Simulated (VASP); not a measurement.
Given:

```
MnSb
1.0
    2.00889    -3.47951     0.00000
    2.00889     3.47951     0.00000
    0.00000     0.00000     5.49232
Mn Sb
2 2
Cartesian
  0.00000   0.00000   2.74616
  0.00000   0.00000   0.00000
  2.00889   1.15984   1.37308
  2.00889  -1.15984   4.11924
```
Starting moments (μB, in the order of the record's atoms Mn Mn Sb Sb): 2.8 2.8 -0.1 -0.1.

All values below come from PBEsol GGA, VASP's PBE PAW potentials (set 64) (plane waves; VASP). Settings: 480 eV cut-off, 8×8×6 Γ-centred mesh, first-order Methfessel-Paxton smearing of 0.10 eV, potentials Mn_pv Sb.

Unless said otherwise, spin-orbit coupling is left out, though it shifts the bands of the heavy elements here.

Predict the cell moment, energy per atom (σ→0), pressure, band gap (on the k-mesh) with the smallest direct gap where there is one.

The band gap (on the k-mesh) comes out as none (metal, semimetal or under 0.01 eV), the cell moment is 5.94 μB and the energy per atom (σ→0) comes out as -687.1 kJ/mol of atoms. The pressure is -1.19 GPa.

Give the moment on each site (PAW-sphere projection).

```json
[
 {"site": "Mn1", "moment (μB)": "3.00"},
 {"site": "Mn2", "moment (μB)": "3.00"},
 {"site": "Sb3", "moment (μB)": "-0.11"},
 {"site": "Sb4", "moment (μB)": "-0.11"}
]
```

Only differences to runs with the same potentials and settings are physical.

The compound is MnSb in the NiAs type structure. This cell was strained or had an atom moved on purpose.
